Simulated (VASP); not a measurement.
```
CELL_PARAMETERS angstrom
      1.49891    -2.59619     0.00000
      1.49891     2.59619     0.00000
      0.00000     0.00000     3.27111
ATOMIC_POSITIONS crystal
  Al 0.00000 0.00000 0.00000
  B  0.33333 0.66667 0.50000
  B  0.66667 0.33333 0.50000
```

Computed with PBEsol GGA, VASP's PBE PAW potentials (set 64) (plane waves; VASP). Settings: 600 eV cut-off, 12×12×10 Γ-centred mesh, first-order Methfessel-Paxton smearing of 0.10 eV, potentials Al B.

Energy and stress use the plane-wave basis of the starting cell.

The ions, cell shape and volume at an external pressure of 15.0 GPa are relaxed. Give the cell that the relaxation ends in.

```
CELL_PARAMETERS angstrom
      1.47046    -2.54692     0.00000
      1.47046     2.54692     0.00000
      0.00000     0.00000     3.16447
ATOMIC_POSITIONS crystal
  Al 0.00000 0.00000 0.00000
  B  0.33333 0.66667 0.50000
  B  0.66667 0.33333 0.50000
```
Space group P6/mmm (191), at a tolerance of 0.03 Å.

How do energy and volume change from the first to the last step?

The energy (σ→0) changes by +25.1 meV/atom and the volume by -6.9 %, in 5 ionic steps.

```tsv
step	E(σ→0) (eV)	max force (eV/Å)	pressure (GPa)	volume (Å³)
1	-18.3863	0.000	-0.26	25.46
2	-18.1579	0.000	28.68	22.60
3	-18.3122	0.000	15.12	23.76
4	-18.3085	0.000	14.87	23.68
5	-18.3109	0.000	14.93	23.70
```

The compound is AlB2 in the AlB2 type structure. This run relaxes it under an external pressure of 15 GPa. Symmetry was kept, so distortions that lower it aren't found. The electron count is odd and the run is not spin-polarised, which forces a metal.
